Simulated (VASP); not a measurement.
# LuB2Os3 (P1) in VASP: a series of runs, part 2 of 2

VASP 6.6.1. The steps go on from the part before.

**4. Single point, PBE**

Input file INCAR:

```
PREC = Accurate
ENCUT = 520
EDIFF = 1E-6
ISMEAR = -1
SIGMA = 0.05
LREAL = F
LASPH = T
NELM = 100
ALGO = Normal
ISIF = 2
LWAVE = F
LCHARG = F
GGA = PE
NBANDS = 36
```

Input file KPOINTS:

```
regular mesh
0
Gamma
  3 3 5
```

Input file POSCAR:

```
LuB2Os3
1.0
    5.4496720000      0.0105330000      0.0020520000
   -2.7157140000      4.7193310000     -0.0036160000
    0.0011520000     -0.0016800000      3.0781920000
B Os Lu
2 3 1
Direct
    0.3461858093      0.6608433888      0.9423012718
    0.6808988483      0.3609045910      0.0679356020
    0.4963655422      0.0151464570      0.5043821917
    0.4405674342      0.4701762571      0.5201680444
    0.9835624357      0.5124018631      0.5106311026
    0.9709576698      0.9756797860      0.0350935396
```

Potentials or basis: VASP PAW PBE potentials, release 64 (B, Os, Lu).

Launch:

```sh
cat potpaw_PBE.64/B/POTCAR potpaw_PBE.64/Os/POTCAR potpaw_PBE.64/Lu/POTCAR > POTCAR
mpirun -np 1 vasp_std > vasp.out
```

OUTCAR:

```text
PREC = Accurate
   ENCUT = 520
   EDIFF = 1E-6
   ISMEAR = -1
   LREAL = F
   LASPH = T
   NELM = 100
   ISIF = 2
   GGA = PE

 ion  position               nearest neighbor table
   1  0.346  0.661  0.942-   4 1.89   3 2.16   5 2.18   4 2.25   3 2.41   5 2.46   6 2.97
   2  0.681  0.361  0.068-   5 1.98   3 2.12   4 2.19   5 2.23   3 2.38   4 2.39   6 2.91
   3  0.496  0.015  0.504-   2 2.12   1 2.16   2 2.38   1 2.41   4 2.64   5 2.69   5 2.77   4 2.83
                             6 3.06   6 3.12   6 3.16   6 3.21
   4  0.441  0.470  0.520-   1 1.89   2 2.19   1 2.25   2 2.39   5 2.61   3 2.64   3 2.83   5 2.85
                             6 3.03   6 3.08   6 3.20   6 3.24
   5  0.984  0.512  0.511-   2 1.98   1 2.18   2 2.23   1 2.46   4 2.61   3 2.69   3 2.77   4 2.85
                             6 2.95   6 3.02   6 3.24   6 3.31
   6  0.971  0.976  0.035-   2 2.91   5 2.95   1 2.97   5 3.02   4 3.03   3 3.06   4 3.08   3 3.12
                             3 3.16   4 3.20   3 3.21   5 3.24   4 3.24   5 3.31

  LATTYP: Found a triclinic cell.
 ALAT       =     5.4449243055
 B/A-ratio  =     1.0033495394
 C/A-ratio  =     0.5653325007
 COS(alpha) =     0.0005715131
 COS(beta)  =     0.0013238081
 COS(gamma) =     0.5008034174

  Lattice vectors:

 A1 = (  -2.7157140000,   4.7193310000,  -0.0036160000)
 A2 = (   2.7339580000,   4.7298640000,  -0.0015640000)
 A3 = (  -0.0011520000,   0.0016800000,  -3.0781920000)

Analysis of symmetry for initial positions (statically):
=====================================================================
 Subroutine PRICEL returns:
 Original cell was already a primitive cell.

 Routine SETGRP: Setting up the symmetry group for a
 triclinic supercell.

 Subroutine GETGRP returns: Found  1 space group operations
 (whereof  1 operations were pure point group operations)
 out of a pool of  2 trial point group operations.

The static configuration has the point symmetry C_1 .

Analysis of symmetry for dynamics (positions and initial velocities):
[... 140 lines left out ...]
  Thomas-Fermi vector in A             =   2.567124
   LORBIT       =      0    0 simple, 1 ext, 2 COOP (PROOUT), +10 PAW based schemes
   GGA     = PE    functional components
   LHFCALC =     F    Hartree Fock is set to
   AEXX    =    0.0000 exact exchange contribution
   IVDW    =     0    specifies the selected vdW correction
   LEPSILON=     F    determine dielectric tensor
   LRPA    =     F    only Hartree local field effects (RPA)
 non-spin polarized calculation
  energy-cutoff  :      520.00
  volume of cell :       79.26
 maximum number of plane-waves:      2146
 NGX is ok and might be reduce to    42
   NGX = 21   NGY = 21   NGZ = 11

 number of electron      54.9999996 magnetization

 Free energy of the ion-electron system (eV)
  ---------------------------------------------------
  ext. energy  EPLUGINS =         0.00000000
  ---------------------------------------------------
  free energy    TOTEN  =       -52.27969345 eV

  energy without entropy =      -52.24330926  energy(sigma->0) =      -52.26150135

 E-fermi :   6.7415     XC(G=0): -13.0173

 val. band max:        6.7076742211   @ k =   0.3333   0.0000  -0.0000
 cond. band min:       6.7559842330   @ k =   0.0000  -0.0000   0.4000
 fundamental gap:      0.0483100119
 Fermi energy:         6.7415311083

 k-point     1 :       0.0000    0.0000    0.0000
  band No.  band energies     occupation
      1     -48.7972      2.00000
      2     -19.4954      2.00000
      3     -19.4615      2.00000
      4     -19.2337      2.00000
      5      -5.1385      2.00000
      6      -0.5547      2.00000
[... 886 lines left out ...]
     35      12.4185      0.00000
     36      12.4644      0.00000

------------------------ aborting loop because EDIFF is reached ----------------------------------------

  FORCE on cell =-STRESS in cart. coord.  units (eV):
  Direction    XX          YY          ZZ          XY          YZ          ZX
  --------------------------------------------------------------------------------------
  -------------------------------------------------------------------------------------
  Total        6.9760788      4.9178312      4.4809842     -0.7146116      1.9598980     -0.7992683
  in kB      141.0239546     99.4157354     90.5847147    -14.4461310     39.6200462    -16.1574984
  external PRESSURE =     110.3414682 kB  Pullay stress =       0.0000000 kB

 VOLUME and BASIS-vectors are now :
 -----------------------------------------------------------------------------
  energy-cutoff  :      520.00
  volume of cell :       79.26
      direct lattice vectors                 reciprocal lattice vectors
     5.449672000  0.010533000  0.002052000     0.183293426  0.105475222 -0.000011031
    -2.715714000  4.719331000 -0.003616000    -0.000409133  0.211659095  0.000115671
     0.001152000 -0.001680000  3.078192000    -0.000122669  0.000178327  0.324866168

 POSITION                                       TOTAL-FORCE (eV/Angst)
 -----------------------------------------------------------------------------------
      0.09302      3.12080      2.89891        -2.051138      2.313790      4.671679
      2.73064      1.71029      0.20921        -0.866091     -0.899475     -3.525818
      2.66448      0.07586      1.55355        -0.212822     -0.753708      0.322155
      1.12468      2.22268      1.60038         2.517154     -1.070978     -2.408923
      3.96914      2.42770      1.57199         0.880804      0.464462      1.310079
      2.64177      4.61472      0.10649        -0.267908     -0.054091     -0.369171
 -----------------------------------------------------------------------------------
    total drift:                               -0.000535      0.000252      0.000005

  FREE ENERGIE OF THE ION-ELECTRON SYSTEM (eV)
  ---------------------------------------------------
  free  energy   TOTEN  =       -52.2796934504 eV

  energy  without entropy=      -52.2433092552  energy(sigma->0) =      -52.26150135
```

stdout:

```text
POSCAR found type information on POSCAR B OsLu
 POSCAR found :  3 types and       6 ions
 scaLAPACK will be used
 LDA part: xc-table for (Slater+PW92), standard interpolation
 POSCAR, INCAR and KPOINTS ok, starting setup
 FFT: planning ... GRIDC
 FFT: planning ... GRID_SOFT
 FFT: planning ... GRID
 WAVECAR not read
 entering main loop
```

It took 49 s on 1 thread of AMD EPYC 9R45 (Zen 5), shared host; peak memory 0.21 GiB.

What came out:

* Free energy: -52.2797 eV
* Pressure: 11.0 GPa
* Largest force: 5.602 eV/Å
* Band gap on the k mesh: zero (an odd number of electrons rules out a gap without spin polarisation)

Forces in eV/Å, atoms in the order of the input:
```
B   -2.051  2.314  4.672
B   -0.866 -0.899 -3.526
Os  -0.213 -0.754  0.322
Os   2.517 -1.071 -2.409
Os   0.881  0.464  1.310
Lu  -0.268 -0.054 -0.369
```

Caveat: the k points lie up to 0.44 Å⁻¹ apart, too coarse for converged energies and pressures of a metal; spin-orbit coupling is left out, which moves the levels of the heavy elements; forces of over 1 eV/Å act on the atoms, so gaps and moduli don't describe the material at rest.

**5. Molecular dynamics, PBE**

Input file INCAR:

```
SYSTEM = LuB2Os3
ALGO = Fast ; EDIFF = 1E-5
ENCUT = 520 ; GGA = PE
IBRION = 0 ; ISIF = 2
ISMEAR = -1 ; ISYM = 0
LASPH = .TRUE. ; LCHARG = .FALSE.
LREAL = .FALSE. ; LWAVE = .FALSE.
MDALGO = 2 ; NBANDS = 36
NELM = 100 ; NELMIN = 4
NSW = 40 ; POTIM = 1.5
PREC = Accurate ; RANDOM_SEED = 348867 0 0
SIGMA = 0.05 ; SMASS = 0
TEBEG = 900.0 ; TEEND = 900.0
```

Input file KPOINTS:

```
k-points
0
G
  3 3 5
  0 0 0
```

Input file POSCAR:

```
LuB2Os3
1.0
    5.4496720000      0.0105330000      0.0020520000
   -2.7157140000      4.7193310000     -0.0036160000
    0.0011520000     -0.0016800000      3.0781920000
B Os Lu
2 3 1
Direct
    0.3255820000      0.6827260000      0.9622110000
    0.6918940000      0.3308150000      0.0154990000
    0.5235320000      0.0101880000      0.5030100000
    0.4478500000      0.5025690000      0.5963360000
    0.9366740000      0.4703560000      0.4528230000
    0.9850760000      0.9920730000      0.0186340000
```

Launch:

```sh
cat potpaw_PBE.64/B/POTCAR potpaw_PBE.64/Os/POTCAR potpaw_PBE.64/Lu/POTCAR > POTCAR
mpirun -np 1 vasp_std > vasp.out
```

Run time: 12 min. Hardware: 1 thread of AMD EPYC 9R45 (Zen 5), shared host; peak memory 0.29 GiB.

Step by step:
| step | potential energy change (eV) | largest force (eV/Å) | pressure (GPa) | volume (Å³) | temperature (K) |
| --- | --- | --- | --- | --- | --- |
| 1 | 0.0000 | 10.8895 | 25.35 | 79.26 | 813 |
| 2 | 0.1604 | 10.7652 | 26.91 | 79.26 | 656 |
| 3 | 0.1193 | 10.1118 | 26.77 | 79.26 | 723 |
| 4 | -0.1019 | 9.1247 | 25.54 | 79.26 | 1069 |
| 5 | -0.4353 | 8.0358 | 23.61 | 79.26 | 1582 |
| 6 | -0.7914 | 7.0243 | 21.30 | 79.26 | 2097 |
| 7 | -1.0912 | 6.1698 | 19.10 | 79.26 | 2447 |
| 8 | -1.2911 | 5.4664 | 17.38 | 79.26 | 2530 |
| 9 | -1.3897 | 4.8750 | 16.22 | 79.26 | 2356 |
| 10 | -1.4161 | 4.3570 | 15.47 | 79.26 | 2019 |
| 11 | -1.4091 | 4.3499 | 15.08 | 79.26 | 1637 |
| 12 | -1.4025 | 4.4164 | 14.77 | 79.26 | 1298 |
| 13 | -1.4183 | 4.3194 | 14.45 | 79.26 | 1045 |
| 14 | -1.4666 | 4.1167 | 14.03 | 79.26 | 887 |
| 15 | -1.5482 | 3.8474 | 13.47 | 79.26 | 808 |
| 16 | -1.6572 | 3.5460 | 12.77 | 79.26 | 785 |
| 17 | -1.7841 | 3.3110 | 11.99 | 79.26 | 793 |
| 18 | -1.9175 | 3.0027 | 11.23 | 79.26 | 810 |
| 19 | -2.0468 | 2.6538 | 10.46 | 79.26 | 820 |
| 20 | -2.1628 | 2.4579 | 9.78 | 79.26 | 811 |
| 21 | -2.2593 | 2.4840 | 9.20 | 79.26 | 779 |
| 22 | -2.3331 | 2.4992 | 8.75 | 79.26 | 724 |
| 23 | -2.3841 | 2.5037 | 8.47 | 79.26 | 652 |
| 24 | -2.4146 | 2.4963 | 8.27 | 79.26 | 570 |
| 25 | -2.4287 | 2.5110 | 8.18 | 79.26 | 485 |
| 26 | -2.4314 | 2.5329 | 8.14 | 79.26 | 404 |
| 27 | -2.4282 | 2.5272 | 8.18 | 79.26 | 333 |
| 28 | -2.4238 | 2.4904 | 8.18 | 79.26 | 277 |
| 29 | -2.4222 | 2.4212 | 8.18 | 79.26 | 237 |
| 30 | -2.4262 | 2.3220 | 8.12 | 79.26 | 215 |
| 31 | -2.4373 | 2.1970 | 8.02 | 79.26 | 209 |
| 32 | -2.4557 | 2.0512 | 7.91 | 79.26 | 218 |
| 33 | -2.4807 | 1.9373 | 7.73 | 79.26 | 240 |
| 34 | -2.5107 | 1.8763 | 7.50 | 79.26 | 273 |
| 35 | -2.5435 | 1.8361 | 7.28 | 79.26 | 313 |
| 36 | -2.5767 | 1.8021 | 7.05 | 79.26 | 358 |
| 37 | -2.6081 | 1.7791 | 6.81 | 79.26 | 404 |
| 38 | -2.6356 | 1.7711 | 6.62 | 79.26 | 450 |
| 39 | -2.6581 | 1.7776 | 6.45 | 79.26 | 495 |
| 40 | -2.6747 | 1.7947 | 6.32 | 79.26 | 537 |

Caveat: the k points lie up to 0.44 Å⁻¹ apart; spin-orbit coupling is left out, which moves the levels of the heavy elements.

**6. The runs side by side**

```tsv
task	cell	gap on the mesh (eV)	pressure (GPa)	largest force (eV/Å)
single point	as given, atomic positions A	none	9.2	2.58
single point	as given, atomic positions B	none	12.5	5.73
single point	as given, atomic positions C	none	11.0	5.60
molecular dynamics	as given, atomic positions D	-	-	-
```

Alike in all rows: level PBE; potentials or basis VASP PAW PBE potentials, release 64 (B, Os, Lu); no spin polarisation; k mesh 3 × 3 × 5; cutoff (eV) 520; smearing fermi-dirac 0.05 eV.

Caveats: all runs use coarse meshes; spin-orbit coupling is left out, which moves the levels of the heavy elements; forces of over 1 eV/Å act on the atoms, so gaps and moduli don't describe the material at rest (at least some runs).

Total energies depend on the potentials used, so only differences within one code and one set of settings carry meaning.

The gap in the log of VASP goes by the Fermi energy; the results here count the filled bands.